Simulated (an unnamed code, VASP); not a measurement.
# Be2Sn: VASP beside the unnamed code, part 2 of 2

One calculation is typed for both programs; each brings its own data sets. How far apart do they land? The cell is generated by rule, not measured, and may not be a known phase. The two relaxations start from unlike cells of this crystal (the structure described is the unnamed code's start), so only their ends are compared.

VASP 6.6.1 and the unnamed code.

So far: Set-up; VASP: relaxation of cell and atoms, PBEsol, pair 1; the unnamed code: relaxation of cell and atoms, PBEsol, pair 1; Differences.

## Step 5: VASP: relaxation of cell and atoms, PBEsol, pair 2

Level of this step: PBEsol; plane waves and PAW (Sn_d, Be); invented cell (VASP).

The relaxed volume is the usual yardstick between codes: in a stiff, nearly cubic crystal its relative difference is about their pressure difference at one cell divided by the bulk modulus.

INCAR reads:

```
SYSTEM = Be2Sn
PREC = Accurate
ENCUT = 600
EDIFF = 1E-07
NELM = 120
ISMEAR = 0
SIGMA = 0.01
LREAL = .FALSE.
ALGO = Normal
GGA = PS
NBANDS = 24
LORBIT = 11
LWAVE = .FALSE.
LCHARG = .FALSE.
ISIF = 3
IBRION = 2
NSW = 80
EDIFFG = -0.005
LASPH = .TRUE.
GGA_COMPAT = .FALSE.
NELMIN = 4
KPAR = 2
```

POSCAR reads:

```
Be2Sn
1.0
    4.6513524491      0.0000000000      0.0000000000
    0.0000000000      6.3976023950      0.0000000000
    0.0000000000      0.0000000000      4.6513524491
Sn Be
2 4
Direct
    0.0000000000      0.0000000000      0.0000000000
    0.5000000000      0.5000000000      0.5000000000
    0.1656094763      0.2500000000      0.3343905237
    0.6656094763      0.7500000000      0.1656094763
    0.8343905237      0.2500000000      0.6656094763
    0.3343905237      0.7500000000      0.8343905237
```

KPOINTS reads:

```
Automatic mesh
0
Gamma
6 6 6
0 0 0
```

The projector-augmented-wave data sets are Sn_d and Be (PBE family, release 64).

Run with:

```bash
mpirun -np 2 vasp_std
```

Numbers of over 12 decimals in the logs are rounded to 6 here.

The program printed:

```text
[banner, memory and clock lines left out]
running    2 mpi-ranks, on    1 nodes
[...]
[... a notice as in an earlier step ...]

 LDA part: xc-table for (Slater+PW92), standard interpolation
 POSCAR, INCAR and KPOINTS ok, starting setup
[...]
entering main loop
       N       E                     dE             d eps       ncg     rms          rms(c)
DAV:   1     0.266963296345E+03    0.26696E+03   -0.18287E+04  1928   0.183E+03
DAV:   2     0.108990385859E+02   -0.25606E+03   -0.25169E+03  1944   0.446E+02
DAV:   3    -0.176190159477E+02   -0.28518E+02   -0.28103E+02  2448   0.142E+02
DAV:   4    -0.185714630650E+02   -0.95245E+00   -0.95144E+00  2288   0.290E+01
[...]
DAV:  11    -0.180985057630E+02   -0.54201E-05   -0.80136E-06  2352   0.198E-02    0.273E-03
DAV:  12    -0.180985062581E+02   -0.49519E-06   -0.11533E-06  2352   0.658E-03    0.127E-03
DAV:  13    -0.180985062127E+02    0.45489E-07   -0.10340E-07  1416   0.322E-03
   1 F= -.18098506E+02 E0= -.18098480E+02  d E =-.180985E+02
[...]
N       E                     dE             d eps       ncg     rms          rms(c)
DAV:   1    -0.180985495845E+02   -0.43326E-04   -0.82247E-04  2320   0.227E-01    0.276E-02
DAV:   2    -0.180985309101E+02    0.18674E-04   -0.29071E-05  2360   0.601E-02    0.167E-02
DAV:   3    -0.180985220196E+02    0.88904E-05   -0.21600E-05  2408   0.453E-02    0.190E-03
DAV:   4    -0.180985223924E+02   -0.37272E-06   -0.32929E-06  2288   0.184E-02    0.144E-03
DAV:   5    -0.180985224269E+02   -0.34590E-07   -0.79413E-08  1232   0.327E-03
   2 F= -.18098522E+02 E0= -.18098496E+02  d E =-.162143E-04
[...]
trial-energy change:   -0.000016  1 .order   -0.000016   -0.000017   -0.000015
 step:   4.0000(harm=  8.7644)  dis= 0.00017  next Energy=   -18.098582 (dE=-0.755E-04)
 reached required accuracy - stopping structural energy minimisation
```

OUTCAR, selected parts (step 5):

```text
  Total       -0.0218901      0.0262940     -0.0218901      0.0000000     -0.0000000      0.0000000
  in kB       -0.2534050      0.3043857     -0.2534050      0.0000000     -0.0000000      0.0000000
  external PRESSURE =      -0.0674748 kB  Pullay stress =       0.0000000 kB

 POSITION                                       TOTAL-FORCE (eV/Angst)
 -----------------------------------------------------------------------------------
      0.00000     -0.00000      4.65054         0.000000     -0.000000      0.000000
      2.32527      3.19968      2.32527         0.000000     -0.000000      0.000000
      0.77022      1.59984      1.55505         0.001203      0.000000     -0.001203
      3.09548      4.79952      0.77022         0.001203     -0.000000      0.001203
      3.88032      1.59984      3.09548        -0.001203     -0.000000      0.001203
      1.55505      4.79952      3.88032        -0.001203      0.000000     -0.001203
 -----------------------------------------------------------------------------------
    total drift:                               -0.000000     -0.000000     -0.000000

  FREE ENERGIE OF THE ION-ELECTRON SYSTEM (eV)
  ---------------------------------------------------
  free  energy   TOTEN  =       -18.0985224269 eV

  energy  without entropy=      -18.0984701872  energy(sigma->0) =      -18.09849631

[... 1 part as in an earlier step ...]

[... 3 further parts left out ...]
[key lines of the parts left out:]
E-fermi :   3.0033
```

## Step 6: unnamed code: relaxation of cell and atoms, PBEsol, pair 2

Its own start cell and the same functional and mesh now go to the unnamed code, which takes its cutoff from its data sets.

The two relaxations start from unlike cells of this crystal, so only their ends are compared.

input.yaml reads:

```yaml
crystal:
  lattice:
    - [5.38552, 0.0, 0.0]
    - [0.0, 5.38552, 0.0]
    - [0.0, 0.0, 5.38552]
  atoms:
    - { symbol: Sn, position: [0.0, 0.0, 0.0] }
    - { symbol: Sn, position: [0.5, 0.5, 0.5] }
    - { symbol: Be, position: [0.1712213363, 0.25, 0.3287786637] }
    - { symbol: Be, position: [0.6712213363, 0.75, 0.1712213363] }
    - { symbol: Be, position: [0.8287786637, 0.25, 0.6712213363] }
    - { symbol: Be, position: [0.3287786637, 0.75, 0.8287786637] }
kpoints:
  mp_grid: { grid: [6, 6, 6] }
hamiltonian:
  xc: pbesol
scf:
  occupations: { method: fixed }
output:
  forces: true
  stress: true
  eigenvalues: true
relax:
  adjacent_minimum: "off"
  f_tol: 0.002
  max_steps: 120
  cell: { stress_tol: 0.03 }
```

Run with:

```bash
dft run input.yaml --threads 8 --pin off --max-ram 14336MiB --backend cpu --events-out ev --progress --plain --runs-dir out
```

The program printed:

```text
[...]
Crystal: 6 atoms, lattice volume = 156.201 Å³
Basis set: ecut = 420 eV, 2969 PW (Γ), exchange–correlation on 72×72×72 points (8 copies of the dense FFT grid, shifted against one another)
Bands: 24, of which v1, the nominal top of the filled ones, is band 18 counted from 1 (17 counted from 0)
Symmetry: 8 space group operations
[...]
k-points: 40 of 216 (time reversal used)
[...]
cell:  # Å, volume = 138.3473 Å³
    - [4.644815, 0, 0]
    - [0, 6.412593, 0.0]
    - [0, 0.0, 4.644815]
  atoms:
    - { symbol: Sn, position: [1.8454150972330242e-19, 0, 0] }
    - { symbol: Sn, position: [0.500000, 0.500000, 0.500000] }
    - { symbol: Be, position: [0.166056, 0.250000, 0.333944] }
    - { symbol: Be, position: [0.666056, 0.750000, 0.166056] }
    - { symbol: Be, position: [0.833944, 0.250000, 0.666056] }
    - { symbol: Be, position: [0.333944, 0.750000, 0.833944] }
[key lines of the parts left out:]
SCF converged after 5 iterations
Free energy (F): -12254.529227 eV
Fermi energy:    4.384956 eV
P = ⅓ Tr σ = 0.0003 GPa (0.003 kbar)
```

Wall time 20 s (8 threads of Arm Neoverse V2, shared host); peak memory 0.58 GiB.

## Step 7: Comparison

Compared:

```tsv
quantity	unnamed code	VASP	difference
volume (Å³)	138.35	138.40	-0.04 %
edge a after relaxation, in the typed setting (Å)	4.645	4.651	-0.12 %
edge b after relaxation, in the typed setting (Å)	6.413	6.399	+0.21 %
```

## Step 8: Results

```yaml
difference_in_volume_relaxation_of_cell_and_atoms_pbesol_pair_1: 1.6 %
difference_in_edge_b_after_relaxation_in_the_typed_setting_relaxation_of_cell_and_atoms_pbesol_pair_2: 0.21 %
```

What this shows: The difference in volume is 1.6 % (relaxation of cell and atoms, PBEsol, pair 1), beyond the 1.2 % picked in this series as the mark of a large difference, as far as the stopping tolerances let one tell. What causes the difference of the relaxation of cell and atoms, PBEsol, pair 1 pair stays open here. VASP runs on this material, other cells and data sets included, that failed, so that no pair exists: relaxation of cell and atoms, PBEsol (timeout). Such differences can come from data sets, numerical settings and the points named under the comparisons, not from the functional's error against experiment.

[Lines on the potential files, build, host, timing and source positions are cut from VASP's logs without a mark.]

[Logs are printed without paths, hosts, clocks, repeated set-up lines and the standing remarks that a program may print on its own settings, such as how far it seeks lower states.]

[Hosts, paths, dates, database ids (printed as entryN), source tags and the programs' standing remarks are cut or masked in the printed files.]

[VASP runs that did not converge can be left out without a line of their own.]
